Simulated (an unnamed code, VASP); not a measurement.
# Cross-check of HfZnO3 between VASP and the unnamed code, part 2 of 2

One calculation is typed for both programs; each brings its own data sets. How far apart do they land? The cell is generated by rule, not measured, and may not be a known phase. The cell is taken from a series of runs on this material, whose earlier steps may have relaxed, scaled, displaced or heated it; both programs get it as it stands.

VASP 6.6.1 and the unnamed code.

So far. Step 2 (unnamed code: single point, PBEsol, pair 1): The run ends at a pressure of 0.00 GPa, with forces up to 7.4e-4 eV/Å. Step 3 (VASP: single point, PBEsol, pair 1): The run ends at a pressure of -1.08 GPa, with forces up to 0.17 eV/Å.

**5. VASP: single point, PBEsol, pair 2**

Level of this step: PBEsol; plane waves and PAW (Zn, Hf_pv, O); invented cell (VASP).

With cell and atoms fixed, the geometry can't cause a difference; cores, projectors, grids and the points listed under the comparison can.

Input file INCAR:

```
SYSTEM = HfZnO3
PREC = Accurate
ENCUT = 600
EDIFF = 1E-06
NELM = 120
ISMEAR = 0
SIGMA = 0.02
LREAL = .FALSE.
ALGO = Normal
GGA = PS
NBANDS = 50
LASPH = .TRUE.
LORBIT = 11
LWAVE = .FALSE.
LCHARG = .FALSE.
ISIF = 2
GGA_COMPAT = .FALSE.
EFERMI = MIDGAP
KPAR = 2
```

Input file POSCAR:

```
HfZnO3
1.0
    3.5117176667      0.0000000000      0.0000000000
    0.0000000000      6.9297840549      0.0000000000
    0.0000000000      0.0000000000      5.2642289147
Zn Hf O
2 2 6
Direct
    0.9998747767      0.8697306001      0.4958309722
    0.0001252233      0.1302693999      0.9958309722
    0.4997011961      0.3017348898      0.4989344236
    0.5002988039      0.6982651102      0.9989344236
    0.4994102016      0.8585228660      0.6596987008
    0.4886095627      0.5409324831      0.3162264464
    0.5113904373      0.4590675169      0.8162264464
    0.5005897984      0.1414771340      0.1596987008
    0.0010831053      0.1773674282      0.6099655378
    0.9989168947      0.8226325718      0.1099655378
```

Input file KPOINTS:

```
Automatic mesh
0
Gamma
6 4 4
0 0 0
```

The projector-augmented-wave data sets are Zn, Hf_pv and O (PBE family, release 64).

Started as:

```bash
mpirun -np 2 vasp_std
```

Numbers of over 12 decimals in the logs are rounded to 6 here.

The program printed:

```text
[banner, memory and clock lines left out]
running    2 mpi-ranks, on    1 nodes
[...]
[... a notice as in an earlier step ...]

 LDA part: xc-table for (Slater+PW92), standard interpolation
 POSCAR, INCAR and KPOINTS ok, starting setup
[...]
entering main loop
       N       E                     dE             d eps       ncg     rms          rms(c)
DAV:   1     0.943898469268E+03    0.94390E+03   -0.42586E+04  4200   0.210E+03
DAV:   2     0.502651602647E+02   -0.89363E+03   -0.83660E+03  4504   0.544E+02
DAV:   3    -0.869853180286E+02   -0.13725E+03   -0.13334E+03  4766   0.198E+02
DAV:   4    -0.937126222361E+02   -0.67273E+01   -0.66744E+01  4984   0.456E+01
[...]
DAV:  14    -0.801658718478E+02   -0.32779E-05   -0.34992E-05  5264   0.317E-02    0.262E-02
DAV:  15    -0.801658749064E+02   -0.30586E-05   -0.90122E-06  5000   0.183E-02    0.109E-02
DAV:  16    -0.801658750106E+02   -0.10423E-06   -0.14546E-06  2680   0.810E-03
   1 F= -.80165875E+02 E0= -.80165875E+02  d E =0.000000E+00
```

OUTCAR, selected parts (step 5):

```text
  Total       -0.5347536     -1.0779645     -1.0877910     -0.1960319      0.0000000      0.0000000
  in kB       -6.6879072    -13.4815863    -13.6044810     -2.4516776      0.0000000      0.0000000
  external PRESSURE =     -11.2579915 kB  Pullay stress =       0.0000000 kB

 POSITION                                       TOTAL-FORCE (eV/Angst)
 -----------------------------------------------------------------------------------
      3.51128      6.02705      2.61017        -0.002978     -0.016159     -0.022169
      0.00044      0.90274      5.24228         0.002978      0.016159     -0.022169
      1.75481      2.09096      2.62651        -0.008727      0.020692      0.028023
      1.75691      4.83883      5.25862         0.008727     -0.020692      0.028023
      1.75379      5.94938      3.47280        -0.000403     -0.066559      0.160169
      1.71586      3.74855      1.66469        -0.040467     -0.020964     -0.071059
      1.79586      3.18124      4.29680         0.040467      0.020964     -0.071059
      1.75793      0.98041      0.84069         0.000403      0.066559      0.160169
      0.00380      1.22912      3.21100         0.003166      0.116736     -0.094964
      3.50791      5.70067      0.57888        -0.003166     -0.116736     -0.094964
 -----------------------------------------------------------------------------------
    total drift:                                0.000000     -0.000000      0.001318

  FREE ENERGIE OF THE ION-ELECTRON SYSTEM (eV)
  ---------------------------------------------------
  free  energy   TOTEN  =       -80.1658750106 eV

  energy  without entropy=      -80.1658750106  energy(sigma->0) =      -80.16587501

[... 1 part as in an earlier step ...]

[... 2 further parts left out ...]
[key lines of the parts left out:]
E-fermi :   2.6296
```

The run ends at a pressure of -1.13 GPa, with forces up to 0.17 eV/Å.

**6. The unnamed code: single point, PBEsol, pair 2**

The same cell, functional, mesh and smearing now go to the unnamed code, which takes its cutoff from its data sets.

The cell is taken from a series of runs on this material, whose earlier steps may have relaxed, scaled, displaced or heated it; both programs get it as it stands.

Input file input.yaml:

```yaml
crystal:
  lattice:
    - [3.5117176667, 0.0, 0.0]
    - [0.0, 6.9297840549, 0.0]
    - [0.0, 0.0, 5.2642289147]
  atoms:
    - { symbol: Zn, position: [-0.0001252233, 0.8697306001, 0.4958309722] }
    - { symbol: Zn, position: [0.0001252233, 0.1302693999, 0.9958309722] }
    - { symbol: Hf, position: [0.4997011961, 0.3017348898, 0.4989344236] }
    - { symbol: Hf, position: [0.5002988039, 0.6982651102, 0.9989344236] }
    - { symbol: O, position: [0.4994102016, 0.858522866, 0.6596987008] }
    - { symbol: O, position: [0.4886095627, 0.5409324831, 0.3162264464] }
    - { symbol: O, position: [0.5113904373, 0.4590675169, 0.8162264464] }
    - { symbol: O, position: [0.5005897984, 0.141477134, 0.1596987008] }
    - { symbol: O, position: [0.0010831053, 0.1773674282, 0.6099655378] }
    - { symbol: O, position: [-0.0010831053, 0.8226325718, 0.1099655378] }
kpoints:
  mp_grid: { grid: [6, 4, 4] }
hamiltonian:
  xc: pbesol
  pseudopotentials: { kind: paw, paw: { folder: soft_1 }, xc_functional: pbe }
scf:
  occupations: { method: gaussian, width: 0.02 }
output:
  forces: true
  stress: true
  eigenvalues: true
```

Started as:

```bash
dft run input.yaml --threads 8 --pin off --max-ram 16384MiB --backend cpu --events-out ev --progress --plain --runs-dir out
```

The program printed:

```text
[...]
Crystal: 10 atoms, lattice volume = 128.107 Å³
Basis set: ecut = 420 eV, 2517 PW (Γ), exchange–correlation on 48×96×72 points (8 copies of the dense FFT grid, shifted against one another)
Bands: 68, of which v1, the nominal top of the filled ones, is band 56 counted from 1 (55 counted from 0)
Symmetry: 2 space group operations
[...]
k-points: 42 of 96 (time reversal used)
[...]
k-point 0: bands = [... 52 lower, 8.3264, 8.3771, 8.6854, 9.3155, 11.0579, 13.4962, 14.3340, 14.4030, ... 5 higher]
  k-point 1: bands = [... 52 lower, 8.2423, 8.3191, 8.5326, 8.7757, 11.6724, 13.6738, 14.5066, 14.6525, ... 5 higher]
  k-point 2: bands = [... 52 lower, 8.2788, 8.2788, 8.5094, 8.5094, 12.8471, 12.8471, 14.7102, 14.7102, ... 5 higher]
  k-point 41: bands = [... 52 lower, 7.7208, 7.7208, 8.5733, 8.5733, 13.6278, 13.6278, 14.3339, 14.3339, ... 5 higher]
[key lines of the parts left out:]
SCF converged after 12 iterations
Free energy (F): -41133.478223 eV
Fermi energy:    10.200066 eV
P = ⅓ Tr σ = -0.0372 GPa (-0.372 kbar)
```

It took 5.9 s on 8 threads of Arm Neoverse V2, shared host; peak memory 0.74 GiB.

The run ends at a pressure of -0.04 GPa, with forces up to 0.046 eV/Å.

**7. Side by side**

What differs besides the data sets and the points named for the pairs above, as far as they apply: the data sets hold 112 valence electrons in the unnamed code (on its PAW soft_1 files) and 80 in VASP. Total energies have different zeros and are not compared.

The two programs side by side:

| quantity | unnamed code | VASP | difference |
| --- | --- | --- | --- |
| pressure (GPa) | -0.04 | -1.13 | +1.09 |
| gap on the k mesh (eV) | 1.716 | 1.710 | +0.005 |

Forces (eV/Å; atoms numbered as in POSCAR):

| atom | unnamed code x, y, z | VASP x, y, z |
| --- | --- | --- |
| Zn1 | -0.002, -0.002, 0.000 | -0.003, -0.016, -0.022 |
| Zn2 | 0.002, 0.002, 0.000 | 0.003, 0.016, -0.022 |
| Hf3 | -0.013, 0.011, -0.002 | -0.009, 0.021, 0.028 |
| Hf4 | 0.013, -0.011, -0.002 | 0.009, -0.021, 0.028 |
| O5 | -0.002, -0.001, 0.003 | 0.000, -0.067, 0.160 |
| O6 | -0.046, -0.005, -0.001 | -0.040, -0.021, -0.071 |
| O7 | 0.046, 0.005, -0.001 | 0.040, 0.021, -0.071 |
| O8 | 0.002, 0.001, 0.003 | 0.000, 0.067, 0.160 |
| O9 | 0.004, -0.004, 0.000 | 0.003, 0.117, -0.095 |
| O10 | -0.004, 0.004, 0.000 | -0.003, -0.117, -0.095 |

The forces differ by 63 meV/Å r.m.s., where the r.m.s. force is 0.013 eV/Å in the unnamed code and 0.064 eV/Å in VASP: the atoms lie near their places of rest in the unnamed code, so a percentage would say little (all taken over all components). A gap on the mesh is an upper bound, since the band edges may lie between its points; neither run holds spin-orbit coupling, which can move the band edges of a compound of Hf.

**8. The unnamed code: single point, PBEsol, pair 3**

With cell and atoms fixed, the geometry can't cause a difference; cores, projectors, grids and the points listed under the comparison can.

The cell is taken from a series of runs on this material, whose earlier steps may have relaxed, scaled, displaced or heated it; both programs get it as it stands.

input.yaml, the sections that differ from step 6:

```yaml
crystal:
  lattice:
    - [3.5117176667, 0.0, 0.0]
    - [0.0, 6.9297840549, 0.0]
    - [0.0, 0.0, 5.2642289147]
  atoms:
    - { symbol: Zn, position: [-0.0002504467, 0.8697306001, 0.4958309722] }
    - { symbol: Zn, position: [0.0002504467, 0.1302693999, 0.9958309722] }
    - { symbol: Hf, position: [0.4994023921, 0.3017348898, 0.4989344236] }
    - { symbol: Hf, position: [0.5005976079, 0.6982651102, 0.9989344236] }
    - { symbol: O, position: [0.4988204032, 0.858522866, 0.6596987008] }
    - { symbol: O, position: [0.4772191253, 0.5409324831, 0.3162264464] }
    - { symbol: O, position: [0.5227808747, 0.4590675169, 0.8162264464] }
    - { symbol: O, position: [0.5011795968, 0.141477134, 0.1596987008] }
    - { symbol: O, position: [0.0021662107, 0.1773674282, 0.6099655378] }
    - { symbol: O, position: [-0.0021662107, 0.8226325718, 0.1099655378] }
# kpoints, hamiltonian, scf, output: as in step 6
```

The program printed:

```text
[...]
Crystal: 10 atoms, lattice volume = 128.107 Å³
Basis set: ecut = 420 eV, 2517 PW (Γ), exchange–correlation on 48×96×72 points (8 copies of the dense FFT grid, shifted against one another)
Bands: 68, of which v1, the nominal top of the filled ones, is band 56 counted from 1 (55 counted from 0)
Symmetry: 2 space group operations
[...]
k-points: 42 of 96 (time reversal used)
[...]
k-point 0: bands = [... 52 lower, 8.3285, 8.3856, 8.6872, 9.3077, 11.0601, 13.4990, 14.3021, 14.4373, ... 5 higher]
  k-point 1: bands = [... 52 lower, 8.2461, 8.3246, 8.5337, 8.7736, 11.6776, 13.6770, 14.4733, 14.6826, ... 5 higher]
  k-point 2: bands = [... 52 lower, 8.2793, 8.2793, 8.5108, 8.5108, 12.8518, 12.8518, 14.6902, 14.6902, ... 5 higher]
  k-point 41: bands = [... 52 lower, 7.7386, 7.7386, 8.5729, 8.5729, 13.6338, 13.6338, 14.3144, 14.3144, ... 5 higher]
[key lines of the parts left out:]
SCF converged after 12 iterations
Free energy (F): -41133.483682 eV
Fermi energy:    10.194391 eV
P = ⅓ Tr σ = -0.1415 GPa (-1.415 kbar)
```

It took 5.9 s on 8 threads of Arm Neoverse V2, shared host; peak memory 0.76 GiB.

The run ends at a pressure of -0.14 GPa, with forces up to 0.090 eV/Å.

**9. VASP: single point, PBEsol, pair 3**

The same cell, functional, mesh and smearing now go to VASP, with its own data sets.

INCAR is that of step 5.

Input file POSCAR:

```
HfZnO3
1.0
    3.5117176667      0.0000000000      0.0000000000
    0.0000000000      6.9297840549      0.0000000000
    0.0000000000      0.0000000000      5.2642289147
Zn Hf O
2 2 6
Direct
    0.9997495533      0.8697306001      0.4958309722
    0.0002504467      0.1302693999      0.9958309722
    0.4994023921      0.3017348898      0.4989344236
    0.5005976079      0.6982651102      0.9989344236
    0.4988204032      0.8585228660      0.6596987008
    0.4772191253      0.5409324831      0.3162264464
    0.5227808747      0.4590675169      0.8162264464
    0.5011795968      0.1414771340      0.1596987008
    0.0021662107      0.1773674282      0.6099655378
    0.9978337893      0.8226325718      0.1099655378
```

KPOINTS is that of step 5.

Started as:

```bash
mpirun -np 2 vasp_std
```

The program printed:

```text
[... set-up lines as in an earlier step ...]
 entering main loop
       N       E                     dE             d eps       ncg     rms          rms(c)
DAV:   1     0.943630574190E+03    0.94363E+03   -0.42586E+04  4200   0.210E+03
DAV:   2     0.499897077625E+02   -0.89364E+03   -0.83842E+03  4496   0.544E+02
DAV:   3    -0.870301391945E+02   -0.13702E+03   -0.13291E+03  4798   0.197E+02
DAV:   4    -0.937153363079E+02   -0.66852E+01   -0.66323E+01  5008   0.454E+01
[...]
DAV:  14    -0.801706920059E+02   -0.31944E-05   -0.33531E-05  5186   0.319E-02    0.250E-02
DAV:  15    -0.801706951055E+02   -0.30996E-05   -0.92528E-06  5040   0.186E-02    0.110E-02
DAV:  16    -0.801706952067E+02   -0.10123E-06   -0.14623E-06  2696   0.772E-03
   1 F= -.80170695E+02 E0= -.80170695E+02  d E =0.000000E+00
```

Hardware: 2 MPI ranks of Intel Xeon Platinum 8488C (Sapphire Rapids), shared host.

From OUTCAR (step 9):

```text
  Total       -0.5431968     -1.1720597     -1.2447321     -0.3891782      0.0000000      0.0000000
  in kB       -6.7935021    -14.6583890    -15.5672682     -4.8672648      0.0000000      0.0000000
  external PRESSURE =     -12.3397198 kB  Pullay stress =       0.0000000 kB

 POSITION                                       TOTAL-FORCE (eV/Angst)
 -----------------------------------------------------------------------------------
      3.51084      6.02705      2.61017        -0.006068     -0.019345     -0.023020
      0.00088      0.90274      5.24228         0.006068      0.019345     -0.023020
      1.75376      2.09096      2.62651        -0.016613      0.051669      0.020783
      1.75796      4.83883      5.25862         0.016613     -0.051669      0.020783
      1.75172      5.94938      3.47280        -0.000467     -0.071043      0.167496
      1.67586      3.74855      1.66469        -0.077608     -0.038280     -0.070865
      1.83586      3.18124      4.29680         0.077608      0.038280     -0.070865
      1.76000      0.98041      0.84069         0.000467      0.071043      0.167496
      0.00761      1.22912      3.21100         0.005908      0.107293     -0.094394
      3.50411      5.70067      0.57888        -0.005908     -0.107293     -0.094394
 -----------------------------------------------------------------------------------
    total drift:                                0.000000     -0.000000      0.001513

  FREE ENERGIE OF THE ION-ELECTRON SYSTEM (eV)
  ---------------------------------------------------
  free  energy   TOTEN  =       -80.1706952067 eV

  energy  without entropy=      -80.1706952067  energy(sigma->0) =      -80.17069521

[... 2 parts as in an earlier step ...]

[... 1 further part left out ...]
[key lines of the parts left out:]
E-fermi :   2.6239
```

The run ends at a pressure of -1.23 GPa, with forces up to 0.18 eV/Å.

**10. Differences**

What differs besides the data sets and the points named for the pairs above, as far as they apply: the data sets hold 112 valence electrons in the unnamed code (on its PAW soft_1 files) and 80 in VASP. Total energies have different zeros and are not compared.

The two programs side by side:

| quantity | unnamed code | VASP | difference |
| --- | --- | --- | --- |
| pressure (GPa) | -0.14 | -1.23 | +1.09 |
| gap on the k mesh (eV) | 1.731 | 1.726 | +0.005 |

Forces (eV/Å; atoms numbered as in POSCAR):

| atom | unnamed code x, y, z | VASP x, y, z |
| --- | --- | --- |
| Zn1 | -0.004, -0.005, -0.001 | -0.006, -0.019, -0.023 |
| Zn2 | 0.004, 0.005, -0.001 | 0.006, 0.019, -0.023 |
| Hf3 | -0.026, 0.042, -0.009 | -0.017, 0.052, 0.021 |
| Hf4 | 0.026, -0.042, -0.009 | 0.017, -0.052, 0.021 |
| O5 | -0.004, -0.005, 0.010 | 0.000, -0.071, 0.167 |
| O6 | -0.087, -0.022, -0.001 | -0.078, -0.038, -0.071 |
| O7 | 0.087, 0.022, -0.001 | 0.078, 0.038, -0.071 |
| O8 | 0.004, 0.005, 0.010 | 0.000, 0.071, 0.167 |
| O9 | 0.008, -0.013, 0.001 | 0.006, 0.107, -0.094 |
| O10 | -0.008, 0.013, 0.001 | -0.006, -0.107, -0.094 |

The forces differ by 63 meV/Å r.m.s., which is 92.0 % of the r.m.s. force of 0.069 eV/Å (both taken over all components). A gap on the mesh is an upper bound, since the band edges may lie between its points; neither run holds spin-orbit coupling, which can move the band edges of a compound of Hf.

**11. Summary of results**

* r.m.s. force difference (single point, PBEsol, pair 1): 63 meV/Å
* difference in pressure (single point, PBEsol, pair 1): 1.1 GPa
* r.m.s. force difference (single point, PBEsol, pair 2): 63 meV/Å
* difference in pressure (single point, PBEsol, pair 2): 1.1 GPa
* r.m.s. force difference (single point, PBEsol, pair 3): 63 meV/Å
* difference in pressure (single point, PBEsol, pair 3): 1.1 GPa

What this shows: The r.m.s. force difference is 63 meV/Å (single point, PBEsol, pair 3), beyond the 12 meV/Å picked in this series as the mark of a large difference. The data sets hold unlike numbers of valence electrons (112 in the unnamed code and 80 in VASP), so part of the differences may come from the potentials. By the marks of this series, far apart in the single point, PBEsol, pair 1 pair: the r.m.s. force difference, 63 meV/Å and the difference in pressure, 1.1 GPa. What causes the difference of the single point, PBEsol, pair 1 pair stays open here. By the marks of this series, far apart in the single point, PBEsol, pair 2 pair: the r.m.s. force difference, 63 meV/Å and the difference in pressure, 1.1 GPa. What causes the difference of the single point, PBEsol, pair 2 pair stays open here. By the marks of this series, far apart in the single point, PBEsol, pair 3 pair: the r.m.s. force difference, 63 meV/Å and the difference in pressure, 1.1 GPa. 6 further pairs of this series are not shown here. How closely two codes agree says nothing of how well the functional describes the real material.

[Lines on the potential files, build, host, timing and source positions are cut from VASP's logs without a mark.]

[Logs are printed without paths, hosts, clocks, repeated set-up lines and the standing remarks that a program may print on its own settings, such as how far it seeks lower states.]

[Hosts, paths, dates, database ids (printed as entryN), source tags and the programs' standing remarks are cut or masked in the printed files.]

[VASP runs that did not converge can be left out without a line of their own.]
